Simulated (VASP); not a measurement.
Calculation: PBE GGA, VASP's PBE PAW potentials (set 64) (plane waves; VASP).

The input files of a VASP run:

KPOINTS:
```
k-points along high-symmetry lines
12
Line-mode
Reciprocal
  0.000000   0.000000   0.000000 ! GAMMA
  0.500000   0.500000   0.500000 ! T

  0.500000   0.500000   0.500000 ! T
  0.817704   0.182296   0.500000 ! H_2

  0.500000  -0.182296   0.182296 ! H_0
  0.500000   0.000000   0.000000 ! L

  0.500000   0.000000   0.000000 ! L
  0.000000   0.000000   0.000000 ! GAMMA

  0.000000   0.000000   0.000000 ! GAMMA
  0.341148  -0.341148   0.000000 ! S_0

  0.658852   0.000000   0.341148 ! S_2
  0.500000   0.000000   0.500000 ! F

  0.500000   0.000000   0.500000 ! F
  0.000000   0.000000   0.000000 ! GAMMA
```

**POSCAR**
```
CrCuO2
5.9779540
  0.2516562989   0.1452938907   0.9568482824
 -0.2516562989   0.1452938907   0.9568482824
  0.0000000000  -0.2905877813   0.9568482824
Cu Cr O
1 1 2
Direct
  1.0000000000   1.0000000000   1.0000000000
  0.5000000000   0.5000000000   0.5000000000
  0.1083466885   0.1083466885   0.1083466885
  0.8916533115   0.8916533115   0.8916533115
```

INCAR:
```
! general
SYSTEM   =  CrCuO2
PREC     =  Accurate
ENCUT    =  500   ! plane-wave cut-off (eV)
LREAL    =  .False.
LASPH    =  .True.   ! aspherical one-centre terms
ICHARG   =  11   ! fixed density

! electronic loop
EDIFF    =  1E-6   ! SCF stop (eV)
NELM     =  100   ! most electronic steps
ALGO     =  Normal
LMAXMIX  =  4   ! l cut-off of mixed one-centre charges

! smearing
ISMEAR   =  0   ! Gaussian
SIGMA    =  0.05

! functional
GGA      =  PE   ! PBE

! spin
ISPIN    =  2   ! spin-polarised
MAGMOM   =  0.0 2.8 2*-0.0

! output
LWAVE    =  .False.
LCHARG   =  .False.
LORBIT   =  10
```

POTCAR, in this order: Cu Cr_pv O (PBE.64 set). Program: vasp_std. Read from the step before: CHGCAR.

Output

**OUTCAR**
```
 ion  position               nearest neighbor table
   1  0.000  0.000  0.000-   3 1.86   4 1.86
   2  0.500  0.500  0.500-   3 2.00   3 2.00   4 2.00   4 2.00   3 2.00   4 2.00
   3  0.108  0.108  0.108-   1 1.86   2 2.00   2 2.00   2 2.00
   4  0.892  0.892  0.892-   1 1.86   2 2.00   2 2.00   2 2.00
  LATTYP: Found a trigonal (rhomboedric) cell.
 ALAT       =     5.9779535306
 COS(alpha) =     0.8733381210
 Subroutine PRICEL returns:
 Original cell was already a primitive cell.
 Subroutine GETGRP returns: Found 12 space group operations
The static configuration has the point symmetry D_3d.
The dynamic configuration has the point symmetry D_3d.
The overall configuration has the point symmetry D_3d.
 Subroutine INISYM returns: Found 12 space group operations
   k-points           NKPTS =     84   k-points in BZ     NKDIM =     84   number of bands    NBANDS=     22
   number of dos      NEDOS =    301   number of ions     NIONS =      4
   total plane-waves  NPLWV = 110592
   dimension x,y,z NGX =    48 NGY =   48 NGZ =   48
   dimension x,y,z NGXF=    96 NGYF=   96 NGZF=   96
   ions per type =               1   1   2
   PREC   = accura    normal or accurate (medium, high low for compatibility)
   ISTART =      0    job   : 0-new  1-cont  2-samecut
   ICHARG =     11    charge: 1-file 2-atom 10-const
   ISPIN  =      2    spin polarized calculation?
   LNONCOLLINEAR =      F non collinear calculations
   LSORBIT =      F    spin-orbit coupling
   INIWAV =      1    electr: 0-lowe 1-rand  2-diag
   ENCUT  =  500.0 eV  36.75 Ry    6.06 a.u.  10.90 10.90 10.90*2*pi/ulx,y,z
   NELM   =    100;   NELMIN=  2; NELMDL= -5     # of ELM steps
   EDIFF  = 0.1E-05   stopping-criterion for ELM
   LREAL  =      F    real-space projection
   NLSPLINE    = F    spline interpolate recip. space projectors
   LMAXMIX     =    4 max onsite mixed and CHGCAR
   VOSKOWN=      0    Vosko Wilk Nusair interpolation
   EDIFFG = 0.1E-04   stopping-criterion for IOM
   NSW    =      0    number of steps for IOM
   NBLOCK =      1;   KBLOCK =      1    inner block; outer block
   IBRION =     -1    ionic relax: 0-MD 1-quasi-New 2-CG
   NFREE  =      0    steps in history (QN), initial steepest desc. (CG)
   ISIF   =      2    stress and relaxation
   ISYM   =      2    0-nonsym 1-usesym 2-fastsym
   TEIN   =    0.0    initial temperature
   TEBEG  =    0.0;   TEEND  =   0.0 temperature during run
   SMASS  =  -3.00    Nose mass-parameter (am)
   PSTRESS=    0.0 pullay stress
   NELECT =      35.0000    total number of electrons
   EFERMI =   0.00;   METHOD = LEGACY
   ISMEAR =     0;   SIGMA  =   0.05  broadening in eV -4-tet -1-fermi 0-gaus
   IALGO  =     38    algorithm
   LDIAG  =      T    sub-space diagonalisation (order eigenvalues)
   IMIX   =      4    mixing-type and parameters
     AMIX     =   0.40;   BMIX     =  1.00
     AMIX_MAG =   1.60;   BMIX_MAG =  1.00
     AMIN     =   0.10
   GGA     = PE    functional components
   VOSKOWN =     0    Vosko Wilk Nusair interpolation
   LHFCALC =     F    Hartree Fock is set to
   LHFONE  =     F    Hartree Fock one center treatment
   AEXX    =    0.0000 exact exchange contribution
   IVDW    =     0    specifies the selected vdW correction
   LEPSILON=     F    determine dielectric tensor
   LRPA    =     F    only Hartree local field effects (RPA)
  energy-cutoff  :      500.00
  volume of cell :       44.84
      direct lattice vectors                 reciprocal lattice vectors
     1.504389779  0.868560195  5.719995017     0.332360673  0.191888447  0.058275109
    -1.504389779  0.868560195  5.719995017    -0.332360673  0.191888447  0.058275109
     0.000000000 -1.737120390  5.719995017     0.000000000 -0.383776893  0.058275109
 k-point     1 :   0.0000 0.0000 0.0000  plane waves:    1155
 k-point     2 :   0.0455 0.0455 0.0455  plane waves:    1164
 k-point     3 :   0.0909 0.0909 0.0909  plane waves:    1158
 k-point     4 :   0.1364 0.1364 0.1364  plane waves:    1149
 k-point     5 :   0.1818 0.1818 0.1818  plane waves:    1146
 k-point     6 :   0.2273 0.2273 0.2273  plane waves:    1155
...
```

**OSZICAR**
```
       N       E                     dE             d eps       ncg     rms          rms(c)
DAV:   1     0.334398078866E+03    0.33440E+03   -0.18984E+04  7672   0.212E+03
DAV:   2     0.469939030860E+01   -0.32970E+03   -0.31464E+03  8052   0.475E+02
DAV:   3    -0.276221538779E+02   -0.32322E+02   -0.31076E+02  9296   0.152E+02
DAV:   4    -0.288395051449E+02   -0.12174E+01   -0.12133E+01  8724   0.297E+01
DAV:   5    -0.288976408376E+02   -0.58136E-01   -0.58128E-01 10932   0.616E+00
DAV:   6    -0.288994618299E+02   -0.18210E-02   -0.18210E-02  9660   0.832E-01
DAV:   7    -0.288995313031E+02   -0.69473E-04   -0.69473E-04 11908   0.142E-01
DAV:   8    -0.288995324302E+02   -0.11270E-05   -0.11270E-05  6950   0.126E-02
DAV:   9    -0.288995324813E+02   -0.51104E-07   -0.51079E-07  4778   0.247E-03
   1 F= -.28899532E+02 E0= -.28899532E+02  d E =-.901081E-14  mag=     3.0000
```

File OUTCAR:
```



 magnetization (x)

# of ion       s       p       d       tot
------------------------------------------
    1        0.023   0.006   0.001   0.030
    2        0.029   0.023   2.811   2.863
    3       -0.001  -0.019   0.000  -0.020
    4       -0.001  -0.019   0.000  -0.020
--------------------------------------------------
tot          0.050  -0.009   2.813   2.853
```
(Selected blocks of OUTCAR.)

**OUTCAR**
```
 val. band max:        5.7302912293   @ k =   0.6300   0.0000   0.3700

 cond. band min:       6.8526707360   @ k =   0.3182   0.0000   0.3182



 spin component 1

 k-point     1 :       0.0000    0.0000    0.0000
  band No.  band energies     occupation
      1     -38.6191      1.00000
      2     -38.5679      1.00000
      3     -38.5679      1.00000
      4     -14.3672      1.00000
      5     -12.8958      1.00000
      6      -2.3038      1.00000
      7       0.0342      1.00000
      8       0.0342      1.00000
      9       1.8168      1.00000
     10       1.9184      1.00000
     11       2.9768      1.00000
     12       2.9768      1.00000
     13       3.6372      1.00000
     14       3.6372      1.00000
     15       3.8817      1.00000
     16       3.8817      1.00000
     17       4.5850      1.00000
     18       4.5850      1.00000
     19       4.9769      1.00000
     20       7.7809      0.00000
     21       8.5910      0.00000
     22       8.5910      0.00000

 k-point     2 :       0.0455    0.0455    0.0455
  band No.  band energies     occupation
      1     -38.6191      1.00000
      2     -38.5679      1.00000
      3     -38.5679      1.00000
      4     -14.3649      1.00000
      5     -12.8995      1.00000
      6      -2.2900      1.00000
      7       0.0362      1.00000
      8       0.0362      1.00000
      9       1.7720      1.00000
     10       1.9316      1.00000
     11       2.9562      1.00000
     12       2.9562      1.00000
     13       3.6376      1.00000
     14       3.6376      1.00000
     15       3.9032      1.00000
     16       3.9032      1.00000
     17       4.5848      1.00000
     18       4.5849      1.00000
     19       4.9952      1.00000
     20       7.7925      0.00000
     21       8.5872      0.00000
     22       8.5872      0.00000

 k-point     3 :       0.0909    0.0909    0.0909
  band No.  band energies     occupation
...
```

The density is held fixed in this step, so its total energy and stress have no physical meaning. The moments were started parallel, and other spin orders were not tried in this run.

The structure was generated: CrCuO2 was put into the delafossite type (R-3m), which need not be its known phase. It was relaxed first.
